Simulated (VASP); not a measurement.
All values below come from PBEsol GGA, VASP's PBE PAW potentials (set 64) (plane waves; VASP).

A VASP calculation is set up with these files.

KPOINTS:
```
Automatic mesh
0
Gamma
7 7 7
0 0 0
```

**INCAR**
```
# general
SYSTEM  = ZrO2
PREC    = Accurate
ENCUT   = 650
LREAL   = .False.
LASPH   = .True.

# electronic loop
EDIFF   = 1E-7
NELM    = 100
ALGO    = Normal
LMAXMIX = 4

# smearing
ISMEAR  = 0
SIGMA   = 0.05

# functional
GGA     = PS

# ions
IBRION  = 6
NSW     = 1
ISIF    = 3
POTIM   = 0.015
NFREE   = 2

# output
LWAVE   = .False.
LCHARG  = .False.
```

File POSCAR:
```
ZrO2
5.067450
  0.0000000000   0.5000000412   0.5000000412
  0.5000000412   0.0000000000   0.5000000412
  0.5000000412   0.5000000412   0.0000000000
Zr O
1 2
Cartesian
  0.0000000000   0.0000000000   0.0000000000
  0.2500000206   0.2500000206   0.2500000206
  0.7500000618   0.7500000618   0.7500000618
```

POTCAR, in this order: Zr_sv O (PBE.64 set). Program: vasp_std.

The resulting files:

File OUTCAR:
```


 TOTAL ELASTIC MODULI (kBar)
 Direction    XX          YY          ZZ          XY          YZ          ZX
 --------------------------------------------------------------------------------
 XX        5499.9511   1073.4425   1073.4425      0.0000      0.0000      0.0000
 YY        1073.4425   5499.9511   1073.4425      0.0000      0.0000     -0.0000
 ZZ        1073.4425   1073.4425   5499.9511      0.0000      0.0000      0.0000
 XY           0.0000      0.0000      0.0000    680.3386      0.0000     -0.0000
 YZ           0.0000      0.0000      0.0000      0.0000    680.3386     -0.0000
 ZX           0.0000     -0.0000      0.0000     -0.0000     -0.0000    680.3386
 --------------------------------------------------------------------------------
```
(Selected blocks of OUTCAR.)

The structure comes from a computed database's ZrO2 entry (Fm-3m). This is cubic zirconia, the high-temperature phase: at 0 K it is unstable against a zone-boundary shift of the oxygens towards the tetragonal phase, which the primitive cell used here can't show. The elastic moduli are static values for the cubic structure held by symmetry. It was relaxed first.
